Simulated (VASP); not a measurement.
Calculation: PBEsol GGA, VASP's PBE PAW potentials (set 64) (plane waves; VASP). For the first row: Run with 520 eV cut-off, 7×7×7 Γ-centred mesh, Gaussian smearing of 0.050 eV, potentials Te Pb_d.

| system | energy (eV/atom) |
|---|---|
| PbTe (rock salt) | -4.1304 |
| Te atom | -0.7043 |
| Pb atom | -0.6586 |

Atoms are spin-polarised in a large box without symmetry, with the spin fixed by Hund's rule, and may not be in the lowest state of each functional. In the Pb atom the two p electrons are spread evenly over the three p orbitals, which lies above the state with whole occupations and makes the cohesive energy somewhat too large. No zero-point energy is added.  Spin-orbit coupling is left out, which shifts such energies by up to tenths of an eV for the heavy elements here.

**Question.** What is the cohesive energy per atom of PbTe?

**Answer.** The references average (1×(-0.7043) + 1×(-0.6586))/2 = -0.6815 eV, so the cohesive energy is -0.6815 − (-4.1304) = 3.449 eV/atom. Measured: 2.410 eV/atom at 0 K (as given by CRC Handbook of Chemistry and Physics, Standard Thermodynamic Properties of Chemical Substances; atomisation enthalpy at 298 K (2.397) less the gas atoms' H298-H0 (0.064; 5/2 kT for Te), plus the solid's thermal (0.066) and zero-point (0.012) energy from a Debye model with theta = 125 K fitted to S(298) = 110 J/(mol K); atoms in their measured spin-orbit ground levels; the uncertainty is an estimate of this correction alone).
